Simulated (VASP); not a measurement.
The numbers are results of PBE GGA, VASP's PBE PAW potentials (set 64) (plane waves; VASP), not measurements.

A VASP calculation is set up with these files.

### KPOINTS
```
Regular mesh
0
gamma
5 5 4
0 0 0
```

**POSCAR**
```
PbO
1
    4.0665475859     0.0000000000     0.0000000000
    0.0000000000     4.0665475859     0.0000000000
    0.0000000000     0.0000000000     5.4199960343
Pb O
2 2
Direct
  0.5000000000   0.0000000000   0.7817096213
  0.0000000000   0.5000000000   0.2182903787
  0.5000000000   0.5000000000   0.0000000000
  0.0000000000   0.0000000000   0.0000000000
```

### INCAR
```
SYSTEM = PbO
PREC = Accurate
ENCUT = 520
EDIFF = 1E-6
NELM = 100
ALGO = Normal
LREAL = .FALSE.
LASPH = .TRUE.
ISMEAR = 0
SIGMA = 0.05
GGA = PE
LMAXMIX = 4
LWAVE = .FALSE.
LCHARG = .FALSE.
IBRION = 2
ISIF = 3
NSW = 60
EDIFFG = -0.02
```

POTCAR, in this order: Pb_d O (PBE.64 set). Program: vasp_std.

Without a dispersion term in the relaxation, distances and binding between the weakly bound layers, chains or molecules are unreliable, and so is what depends on them. Unless said otherwise, spin-orbit coupling is left out, though it shifts the bands of the heavy elements here.

Q: Estimate the energy per atom (σ→0), volume per atom, band gap (on the k-mesh).

A: 
```
Quantity                           Value
------------------------  --------------
energy per atom (σ→0)     -5.379 eV/atom
band gap (on the k-mesh)         1.83 eV
volume per atom            22.43 Å³/atom
```

OSZICAR:
```
...
   5 F= -.21515453E+02 E0= -.21515453E+02  d E =-.312595E-03
       N       E                     dE             d eps       ncg     rms          rms(c)
DAV:   1    -0.215155892033E+02   -0.13715E-03   -0.34800E-02  1280   0.121E+00    0.599E-02
DAV:   2    -0.215155392680E+02    0.49935E-04   -0.74951E-04  1224   0.244E-01    0.232E-02
DAV:   3    -0.215155259540E+02    0.13314E-04   -0.57316E-05  1232   0.123E-01    0.115E-02
DAV:   4    -0.215155220920E+02    0.38621E-05   -0.14526E-05  1216   0.542E-02    0.377E-03
DAV:   5    -0.215155213394E+02    0.75260E-06   -0.24430E-06   736   0.221E-02
   6 F= -.21515521E+02 E0= -.21515521E+02  d E =-.683436E-04
```

The compound is PbO in the litharge structure. This run relaxes it. Symmetry was kept, so distortions that lower it aren't found. The start is the result of an earlier pass.
